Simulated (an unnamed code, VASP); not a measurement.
## Mo2N: VASP beside the unnamed code

One calculation is typed for both programs; each brings its own data sets. How far apart do they land? The cell is taken from a series of runs on this material, whose earlier steps may have relaxed, scaled, displaced or heated it; both programs get it as it stands.

Calculated with the unnamed code; plane waves, with VASP 6.6.1 beside it; PBE.

### Step 1. The starting structure

The cell holds 3 atoms: 1 N and 2 Mo. Its edges and angles: a = 2.885 Å, b = 2.822 Å, c = 28.600 Å, α = 90.0°, β = 90.0°, γ = 120.7°. Vacuum lies along c.

Structure file:

```cif
data_structure
_symmetry_space_group_name_H-M 'P 1'
_symmetry_Int_Tables_number 1
_cell_length_a 2.8852
_cell_length_b 2.8224
_cell_length_c 28.6000
_cell_angle_alpha 90.000
_cell_angle_beta 90.000
_cell_angle_gamma 120.739
_cell_volume 200.17
loop_
_atom_site_label
_atom_site_type_symbol
_atom_site_fract_x
_atom_site_fract_y
_atom_site_fract_z
_atom_site_occupancy
N1 N 0.00000 0.00000 0.34965 1
Mo2 Mo 0.33790 0.67579 0.39663 1
Mo3 Mo 0.66210 0.32421 0.30267 1
```

### Step 2. VASP: zone-centre phonons, PBE

Second derivatives magnify differences that forces hide, and they need a tight electronic threshold.

Lines of VASP's logs that name or quote its potential files are left out.

INCAR reads:

```
SYSTEM = Mo2N
PREC = Accurate
ENCUT = 600
EDIFF = 1E-08
NELM = 120
ISMEAR = 1
SIGMA = 0.2
LREAL = .FALSE.
ALGO = Normal
GGA = PE
NBANDS = 22
LASPH = .TRUE.
LORBIT = 11
LWAVE = .FALSE.
LCHARG = .FALSE.
ISIF = 2
IBRION = 8
GGA_COMPAT = .FALSE.
NELMDL = -8
KPAR = 2
```

POSCAR reads:

```
Mo2N
1.0
    2.8851798054      0.0000000000      0.0000000000
   -1.4425899027      2.4258631126      0.0000000000
    0.0000000000      0.0000000000     28.6000000000
N Mo
1 2
Direct
    0.0000000000      0.0000000000      0.3496503497
    0.3378973203      0.6757946407      0.3966290006
    0.6621026796      0.3242053593      0.3026716988
```

KPOINTS reads:

```
Automatic mesh
0
Gamma
18 18 1
0 0 0
```

Potentials, in the order of the species: N and Mo_sv (PBE family, release 64).

Command:

```console
> mpirun -np 2 vasp_std
```

Numbers of over 12 decimals in the logs are rounded to 6 here.

Output:

```text
[banner, memory and clock lines left out]
running    2 mpi-ranks, on    1 nodes
 distrk:  each k-point on    1 cores,    2 groups
 distr:  one band on    1 cores,    1 groups

 POSCAR found type information on POSCAR N Mo
 POSCAR found :  2 types and       3 ions
 LDA part: xc-table for (Slater+PW92), standard interpolation
 POSCAR, INCAR and KPOINTS ok, starting setup
 FFT: planning ... GRIDC
 FFT: planning ... GRID_SOFT
 FFT: planning ... GRID
 WAVECAR not read
 entering main loop
       N       E                     dE             d eps       ncg     rms          rms(c)
DAV:   1     0.316648665301E+03    0.31665E+03   -0.19590E+04  5316   0.134E+03
DAV:   2    -0.112186660214E+02   -0.32787E+03   -0.31710E+03  5164   0.355E+02
DAV:   3    -0.311355344422E+02   -0.19917E+02   -0.19092E+02  5154   0.782E+01
DAV:   4    -0.318273688780E+02   -0.69183E+00   -0.67252E+00  4982   0.131E+01
DAV:   5    -0.318510971122E+02   -0.23728E-01   -0.23516E-01  5130   0.191E+00
DAV:   6    -0.318520094596E+02   -0.91235E-03   -0.91181E-03  5350   0.305E-01
DAV:   7    -0.318520225370E+02   -0.13077E-04   -0.13076E-04  5140   0.335E-02
DAV:   8    -0.318520227960E+02   -0.25904E-06   -0.25898E-06  5292   0.481E-03    0.293E+01
DAV:   9    -0.285310984168E+02    0.33209E+01   -0.22851E+01  4696   0.325E+01    0.841E+00
DAV:  10    -0.281739256281E+02    0.35717E+00   -0.36147E+00  4630   0.118E+01    0.666E+00
DAV:  11    -0.280269596985E+02    0.14697E+00   -0.73467E-01  4544   0.636E+00    0.524E-01
DAV:  12    -0.280247907430E+02    0.21690E-02   -0.36361E-02  4618   0.155E+00    0.245E-01
DAV:  13    -0.280241163344E+02    0.67441E-03   -0.20339E-03  5312   0.354E-01    0.835E-02
DAV:  14    -0.280238829000E+02    0.23343E-03   -0.31856E-04  4884   0.119E-01    0.383E-02
[...]
DAV:  22    -0.280240622707E+02   -0.10047E-04   -0.53663E-07  3696   0.189E-03    0.398E-04
DAV:  23    -0.280240676857E+02   -0.54150E-05   -0.20933E-07  3734   0.139E-03    0.267E-04
DAV:  24    -0.280240699142E+02   -0.22284E-05   -0.74670E-08  3534   0.691E-04    0.105E-04
DAV:  25    -0.280240708739E+02   -0.95973E-06   -0.31732E-08  3056   0.391E-04    0.477E-05
DAV:  26    -0.280240709937E+02   -0.11984E-06   -0.23343E-09  2854   0.174E-04    0.285E-05
DAV:  27    -0.280240710415E+02   -0.47708E-07   -0.55270E-10  2584   0.914E-05    0.947E-06
DAV:  28    -0.280240710556E+02   -0.14109E-07   -0.17762E-10  2590   0.543E-05    0.403E-06
DAV:  29    -0.280240710573E+02   -0.17394E-08    0.18860E-10  2266   0.251E-05
   1 F= -.28024071E+02 E0= -.28023806E+02  d E =-.796477E-03
 Linear response reoptimize wavefunctions to high precision
DAV:   1    -0.280240710582E+02   -0.88812E-09    0.23464E-10  2440   0.141E-05
DAV:   2    -0.280240710582E+02   -0.29104E-10    0.25283E-10  2212   0.582E-06
 Linear response DOF=           6
 Linear response progress:
  Degree of freedom:   1/  6
       N       E                     dE             d eps       ncg     rms          rms(c)
RMM:   1    -0.239803998080E+00   -0.23980E+00    0.49932E-02  8556   0.237E+00
RMM:   2    -0.225888239907E+00    0.13916E-01   -0.19956E-02  6293   0.602E-01    0.281E-01
RMM:   3    -0.227104687560E+00   -0.12164E-02   -0.35515E-03  6807   0.213E-01    0.150E-01
RMM:   4    -0.228682011011E+00   -0.15773E-02   -0.75824E-04  6612   0.135E-01    0.274E-02
RMM:   5    -0.228705015166E+00   -0.23004E-04   -0.66197E-05  7616   0.357E-02    0.634E-03
RMM:   6    -0.228659791932E+00    0.45223E-04   -0.61575E-06  7334   0.859E-03    0.221E-03
RMM:   7    -0.228655120823E+00    0.46711E-05   -0.57832E-07  7010   0.292E-03    0.502E-04
RMM:   8    -0.228661371010E+00   -0.62502E-05   -0.26758E-07  7878   0.102E-03    0.236E-04
RMM:   9    -0.228662925848E+00   -0.15548E-05   -0.46899E-08  7447   0.313E-04    0.703E-05
RMM:  10    -0.228662150871E+00    0.77498E-06   -0.63509E-08  7666   0.117E-04    0.150E-05
RMM:  11    -0.228662178320E+00   -0.27449E-07   -0.65146E-08  7266   0.396E-05    0.433E-06
RMM:  12    -0.228662156527E+00    0.21793E-07   -0.23950E-08  7619   0.121E-05    0.209E-06
RMM:  13    -0.228662150943E+00    0.55835E-08   -0.12453E-08  6275   0.469E-06    0.560E-07
 first order change of Fermi-energy   0.20265E-02
 force on displaced ion       1 direction 1 :  -2.458   0.000   0.000
 Linear response progress:
  Degree of freedom:   2/  6
[...]
RMM:   7    -0.228381466267E+00    0.35421E-04   -0.38565E-06  7539   0.845E-03    0.153E-03
RMM:   8    -0.228384970436E+00   -0.35042E-05   -0.89485E-07  6906   0.231E-03    0.472E-04
RMM:   9    -0.228385827775E+00   -0.85734E-06   -0.30090E-07  7929   0.790E-04    0.224E-04
RMM:  10    -0.228386921440E+00   -0.10937E-05   -0.26985E-07  7121   0.282E-04    0.566E-05
RMM:  11    -0.228387232364E+00   -0.31092E-06   -0.87505E-09  7916   0.104E-04    0.211E-05
RMM:  12    -0.228387238322E+00   -0.59583E-08   -0.32600E-08  6848   0.383E-05    0.817E-06
 first order change of Fermi-energy   0.43809E-02
 force on displaced ion       1 direction 2 :   0.000  -1.757  -0.577
 Linear response progress:
  Degree of freedom:   3/  6
       N       E                     dE             d eps       ncg     rms          rms(c)
RMM:   1    -0.285507510466E+00   -0.28551E+00    0.10344E-01  8691   0.251E+00
[...]
RMM:   8    -0.537160038710E+00   -0.67553E-04   -0.35553E-05 14915   0.111E-02    0.125E-03
RMM:   9    -0.537187750749E+00   -0.27712E-04   -0.43810E-05 16033   0.592E-03    0.271E-04
RMM:  10    -0.537187313390E+00    0.43736E-06   -0.33318E-05 16198   0.319E-03    0.172E-04
RMM:  11    -0.537188906930E+00   -0.15935E-05   -0.23402E-05 15692   0.207E-03    0.102E-04
RMM:  12    -0.537189971009E+00   -0.10641E-05   -0.15509E-05 14927   0.141E-03    0.316E-05
RMM:  13    -0.537189367585E+00    0.60342E-06   -0.10326E-05 15053   0.897E-04    0.577E-05
RMM:  14    -0.537189764779E+00   -0.39719E-06   -0.66788E-06 16075   0.590E-04    0.655E-05
[...]
RMM:  20    -0.537192038142E+00   -0.27755E-06   -0.51454E-07 15715   0.802E-05    0.960E-06
RMM:  21    -0.537191967369E+00    0.70773E-07   -0.34283E-07 15049   0.478E-05    0.465E-06
RMM:  22    -0.537191894653E+00    0.72716E-07   -0.25928E-07 14179   0.330E-05    0.603E-07
RMM:  23    -0.537191881738E+00    0.12915E-07   -0.19345E-07 12999   0.217E-05    0.138E-06
RMM:  24    -0.537191874716E+00    0.70221E-08   -0.13426E-07  9336   0.154E-05    0.217E-06
RMM:  25    -0.537191892557E+00   -0.17841E-07   -0.97443E-08 11603   0.122E-05    0.109E-06
RMM:  26    -0.537191919966E+00   -0.27409E-07   -0.66791E-08 13634   0.100E-05    0.246E-07
RMM:  27    -0.537191919964E+00    0.24813E-11   -0.44929E-08  8106   0.666E-06    0.298E-07
 first order change of Fermi-energy  -0.14999E-02
 force on displaced ion       2 direction 1 :  -2.893   0.007   0.011
 Linear response progress:
  Degree of freedom:   5/  6
       N       E                     dE             d eps       ncg     rms          rms(c)
RMM:   1    -0.735207845097E+00   -0.73521E+00    0.37713E+00  4206   0.207E+01
RMM:   2    -0.534800940843E+00    0.20041E+00   -0.30202E-01  5825   0.386E+00    0.209E-01
RMM:   3    -0.532965962936E+00    0.18350E-02   -0.12146E-02  7859   0.631E-01    0.116E-01
RMM:   4    -0.531378330540E+00    0.15876E-02   -0.21739E-03  8539   0.238E-01    0.461E-02
RMM:   5    -0.531415703894E+00   -0.37373E-04   -0.40343E-04  8176   0.100E-01    0.843E-02
RMM:   6    -0.531189793781E+00    0.22591E-03   -0.20580E-04  7396   0.642E-02    0.659E-03
RMM:   7    -0.531303749731E+00   -0.11396E-03   -0.47030E-05  8265   0.250E-02    0.326E-03
RMM:   8    -0.531339246106E+00   -0.35496E-04   -0.18158E-05  8516   0.944E-03    0.230E-03
RMM:   9    -0.531403708900E+00   -0.64463E-04   -0.15584E-05  7574   0.658E-03    0.836E-04
RMM:  10    -0.531396590507E+00    0.71184E-05   -0.83356E-06  8042   0.319E-03    0.236E-04
RMM:  11    -0.531396711149E+00   -0.12064E-06   -0.49980E-06  9268   0.178E-03    0.132E-04
RMM:  12    -0.531396590743E+00    0.12041E-06   -0.35899E-06  8214   0.106E-03    0.592E-05
RMM:  13    -0.531396649724E+00   -0.58982E-07   -0.20817E-06  8448   0.708E-04    0.392E-05
RMM:  14    -0.531397351757E+00   -0.70203E-06   -0.77321E-07  8322   0.474E-04    0.284E-05
RMM:  15    -0.531397970849E+00   -0.61909E-06   -0.57506E-07  8157   0.327E-04    0.137E-05
RMM:  16    -0.531398116175E+00   -0.14533E-06   -0.23493E-07  9038   0.212E-04    0.128E-05
RMM:  17    -0.531398488863E+00   -0.37269E-06   -0.13241E-07  7843   0.161E-04    0.535E-06
RMM:  18    -0.531398385581E+00    0.10328E-06   -0.55139E-08  7964   0.998E-05    0.418E-06
RMM:  19    -0.531398445324E+00   -0.59743E-07   -0.67430E-08  8675   0.695E-05    0.274E-06
RMM:  20    -0.531398499781E+00   -0.54457E-07    0.12350E-08  8411   0.489E-05    0.127E-06
RMM:  21    -0.531398514409E+00   -0.14628E-07   -0.29773E-08  8603   0.332E-05    0.144E-06
RMM:  22    -0.531398537164E+00   -0.22755E-07    0.65146E-09  7928   0.243E-05    0.967E-07
RMM:  23    -0.531398549863E+00   -0.12699E-07   -0.19254E-08  7647   0.169E-05    0.945E-07
RMM:  24    -0.531398555492E+00   -0.56280E-08    0.10396E-08  6251   0.123E-05    0.845E-07
 first order change of Fermi-energy  -0.61161E-01
 force on displaced ion       2 direction 2 :   0.000  -3.141  -0.104
 Linear response progress:
  Degree of freedom:   6/  6
       N       E                     dE             d eps       ncg     rms          rms(c)
RMM:   1    -0.102495403067E+01   -0.10250E+01    0.35847E+00  4262   0.206E+01
RMM:   2    -0.816995135485E+00    0.20796E+00   -0.33107E-01  5887   0.385E+00    0.568E-01
RMM:   3    -0.818216001801E+00   -0.12209E-02   -0.82296E-03  7632   0.529E-01    0.366E-01
RMM:   4    -0.828630387383E+00   -0.10414E-01   -0.11819E-02  7264   0.475E-01    0.614E-01
RMM:   5    -0.817430940937E+00    0.11199E-01   -0.47956E-03  6420   0.338E-01    0.326E-02
RMM:   6    -0.817433163400E+00   -0.22225E-05   -0.45122E-04  7975   0.825E-02    0.937E-03
RMM:   7    -0.817448381227E+00   -0.15218E-04   -0.76067E-05  7978   0.275E-02    0.491E-03
RMM:   8    -0.817463929219E+00   -0.15548E-04   -0.17244E-05  8575   0.113E-02    0.257E-03
RMM:   9    -0.817469536778E+00   -0.56076E-05   -0.60271E-06  8274   0.598E-03    0.109E-03
RMM:  10    -0.817465861219E+00    0.36756E-05   -0.31185E-06  7941   0.297E-03    0.287E-04
RMM:  11    -0.817463810862E+00    0.20504E-05   -0.33683E-06  8237   0.154E-03    0.154E-04
RMM:  12    -0.817463675349E+00    0.13551E-06   -0.23345E-06  8047   0.974E-04    0.695E-05
RMM:  13    -0.817463747795E+00   -0.72446E-07   -0.10723E-06  8330   0.616E-04    0.448E-05
RMM:  14    -0.817463993260E+00   -0.24546E-06   -0.39009E-07  8150   0.429E-04    0.291E-05
RMM:  15    -0.817464081551E+00   -0.88291E-07   -0.30651E-07  8544   0.293E-04    0.143E-05
RMM:  16    -0.817464119178E+00   -0.37628E-07   -0.94370E-08  8058   0.197E-04    0.808E-06
RMM:  17    -0.817464171289E+00   -0.52111E-07   -0.11806E-07  8444   0.132E-04    0.591E-06
RMM:  18    -0.817464233859E+00   -0.62570E-07   -0.17525E-08  8092   0.975E-05    0.429E-06
RMM:  19    -0.817464285751E+00   -0.51893E-07   -0.10300E-08  7882   0.759E-05    0.235E-06
RMM:  20    -0.817464322098E+00   -0.36347E-07    0.39993E-08  7681   0.520E-05    0.113E-06
RMM:  21    -0.817464339967E+00   -0.17869E-07   -0.19965E-08  7569   0.316E-05    0.112E-06
RMM:  22    -0.817464355899E+00   -0.15932E-07    0.89602E-09  7424   0.243E-05    0.913E-07
RMM:  23    -0.817464366824E+00   -0.10925E-07   -0.15362E-08  6841   0.196E-05    0.742E-07
RMM:  24    -0.817464373425E+00   -0.66012E-08   -0.39872E-09  6870   0.139E-05    0.345E-07
 first order change of Fermi-energy  -0.30279E+00
 force on displaced ion       2 direction 3 :  -0.000  -0.092 -10.864
 Linear response finished
```

OUTCAR, selected parts (step 2):

```text
ion  position               nearest neighbor table
   1  0.000  0.000  0.350-   2 2.12   3 2.12   3 2.12   2 2.12   2 2.12   3 2.12
   2  0.338  0.676  0.397-   1 2.12   1 2.12   1 2.12   3 3.11   3 3.17   3 3.17
   3  0.662  0.324  0.303-   1 2.12   1 2.12   1 2.12   2 3.11   2 3.17   2 3.17

  LATTYP: Found a base centered orthorhombic cell.
 ALAT       =     2.8851798054
 B/A-ratio  =     1.6816027258
 C/A-ratio  =     9.9127270843

 Subroutine GETGRP returns: Found  4 space group operations
 (whereof  2 operations were pure point group operations)

The static configuration has the point symmetry C_1h.
 The point group associated with its full space group is C_2h.

 Found     91 irreducible k-points:

   k-points           NKPTS =     91   k-points in BZ     NKDIM =     91   number of bands    NBANDS=     22

   dimension x,y,z NGX =    24 NGY =   24 NGZ =  240
   dimension x,y,z NGXF=    48 NGYF=   48 NGZF=  480

   ENCUT  =  600.0 eV  44.10 Ry    6.64 a.u.   5.76  5.64 57.12*2*pi/ulx,y,z

   NELECT =      33.0000    total number of electrons

 k-points in reciprocal lattice and weights: Automatic mesh
   0.00000000  0.00000000  0.00000000       0.003
   0.05555556 -0.00000000  0.00000000       0.012
   0.11111111 -0.00000000  0.00000000       0.012
   0.16666667  0.00000000  0.00000000       0.012
   0.22222222  0.00000000  0.00000000       0.012
   0.27777778  0.00000000  0.00000000       0.012
   0.33333333  0.00000000  0.00000000       0.012
   0.38888889  0.00000000  0.00000000       0.012
   0.44444444  0.00000000  0.00000000       0.012
[...]
0.11111111  0.44444444  0.00000000       0.006
   0.00000000  0.50000000  0.00000000       0.003

 average (electrostatic) potential at core
       1 -72.4939       2 -83.9687       3 -83.9687

  Total       -0.9482137     -0.2514282      0.0566687      0.0000000     -0.0004842      0.0000000
  in kB       -7.5894725     -2.0124234      0.4535749      0.0000000     -0.0038755      0.0000000
  external PRESSURE =      -3.0494403 kB  Pullay stress =       0.0000000 kB

  energy-cutoff  :      600.00
  volume of cell :      200.17
      direct lattice vectors                 reciprocal lattice vectors
     2.885179805  0.000000000  0.000000000     0.346598849  0.206112207  0.000000000
    -1.442589903  2.425863113  0.000000000     0.000000000  0.412224414  0.000000000
     0.000000000  0.000000000 28.600000000     0.000000000  0.000000000  0.034965035

 POSITION                                       TOTAL-FORCE (eV/Angst)
 -----------------------------------------------------------------------------------
      0.00000      0.00000     10.00000         0.000000      0.000000      0.000000
     -0.00000      1.63939     11.34359        -0.000000     -0.000171      0.044333
      1.44259      0.78648      8.65641         0.000000      0.000171     -0.044333
 -----------------------------------------------------------------------------------
    total drift:                                0.000000      0.000001      0.000006

 Eigenvectors and eigenvalues of the dynamical matrix
 ----------------------------------------------------

   1 f  =   18.348063 THz   115.284281 2PiTHz  612.025512 cm-1    75.881458 meV
             X         Y         Z           dx          dy          dz
      0.000000  0.000000 10.000000     0.000000    0.034401    0.964825
     -0.000000  1.639385 11.343589     0.000000   -0.006782   -0.184171
      1.442590  0.786478  8.656411    -0.000000   -0.006782   -0.184171

   2 f  =    6.785245 THz    42.632954 2PiTHz  226.331422 cm-1    28.061507 meV
             X         Y         Z           dx          dy          dz
      0.000000  0.000000 10.000000     0.965361   -0.000000   -0.000000
     -0.000000  1.639385 11.343589    -0.184497   -0.000000   -0.000000
      1.442590  0.786478  8.656411    -0.184497   -0.000000    0.000000

   3 f  =    5.702118 THz    35.827461 2PiTHz  190.202168 cm-1    23.582053 meV
             X         Y         Z           dx          dy          dz
      0.000000  0.000000 10.000000     0.000000    0.000000   -0.000000
     -0.000000  1.639385 11.343589    -0.000000   -0.010404    0.707030
      1.442590  0.786478  8.656411     0.000000    0.010404   -0.707030

   4 f  =    5.699090 THz    35.808439 2PiTHz  190.101182 cm-1    23.569532 meV
             X         Y         Z           dx          dy          dz
      0.000000  0.000000 10.000000    -0.000000    0.965538   -0.034817
     -0.000000  1.639385 11.343589     0.000000   -0.182291    0.005690
      1.442590  0.786478  8.656411     0.000000   -0.182291    0.005690

   5 f  =    3.716083 THz    23.348838 2PiTHz  123.955183 cm-1    15.368477 meV
             X         Y         Z           dx          dy          dz
      0.000000  0.000000 10.000000     0.000000   -0.000000    0.000000
     -0.000000  1.639385 11.343589    -0.000000   -0.707030   -0.010404
      1.442590  0.786478  8.656411     0.000000    0.707030    0.010404

   6 f  =    3.406325 THz    21.402573 2PiTHz  113.622783 cm-1    14.087423 meV
             X         Y         Z           dx          dy          dz
      0.000000  0.000000 10.000000    -0.000000    0.000000   -0.000000
     -0.000000  1.639385 11.343589     0.707107   -0.000000   -0.000000
      1.442590  0.786478  8.656411    -0.707107    0.000000   -0.000000

   7 f/i=    0.000485 THz     0.003047 2PiTHz    0.016179 cm-1     0.002006 meV
             X         Y         Z           dx          dy          dz
      0.000000  0.000000 10.000000     0.000000    0.109036    0.236853
     -0.000000  1.639385 11.343589     0.000000    0.285500    0.620077
      1.442590  0.786478  8.656411     0.000000    0.285500    0.620077

   8 f/i=    0.000985 THz     0.006186 2PiTHz    0.032841 cm-1     0.004072 meV
             X         Y         Z           dx          dy          dz
      0.000000  0.000000 10.000000     0.260918   -0.000000   -0.000000
     -0.000000  1.639385 11.343589     0.682613   -0.000000   -0.000000
      1.442590  0.786478  8.656411     0.682613   -0.000000   -0.000000

   9 f/i=    0.019183 THz     0.120533 2PiTHz    0.639892 cm-1     0.079336 meV
             X         Y         Z           dx          dy          dz
      0.000000  0.000000 10.000000    -0.000000   -0.233805    0.108635
     -0.000000  1.639385 11.343589    -0.000000   -0.620656    0.285575
      1.442590  0.786478  8.656411    -0.000000   -0.620656    0.285575

 ELASTIC MODULI CONTR FROM IONIC RELAXATION (kBar)
 Direction    XX          YY          ZZ          XY          YZ          ZX
 --------------------------------------------------------------------------------
 XX        -403.7390   -334.2859   -367.4191      0.0000     49.2865     -0.0000
 YY        -334.2859   -449.4155   -380.2323      0.0000    -54.0968     -0.0000
 ZZ        -367.4191   -380.2323   -367.8405      0.0000      3.0622     -0.0000
 XY           0.0000      0.0000      0.0000    -72.2463      0.0000     80.9402
 YZ          49.2865    -54.0968      3.0622      0.0000    -58.1899     -0.0000
 ZX          -0.0000     -0.0000     -0.0000     80.9402     -0.0000    -90.6802
 --------------------------------------------------------------------------------
```

This run has no spin polarisation, so a moment on Mo, if there is one, isn't seen. Its electron count is odd, so without a moment it is a metal by construction.

(Continued in part 2 of 2.)

[Lines on the potential files, build, host, timing and source positions are cut from VASP's logs without a mark.]

[Logs are printed without paths, hosts, clocks, repeated set-up lines and the standing remarks that a program may print on its own settings, such as how far it seeks lower states.]

[Hosts, paths, dates, database ids (printed as entryN), source tags and the programs' standing remarks are cut or masked in the printed files.]

[VASP runs that did not converge can be left out without a line of their own.]
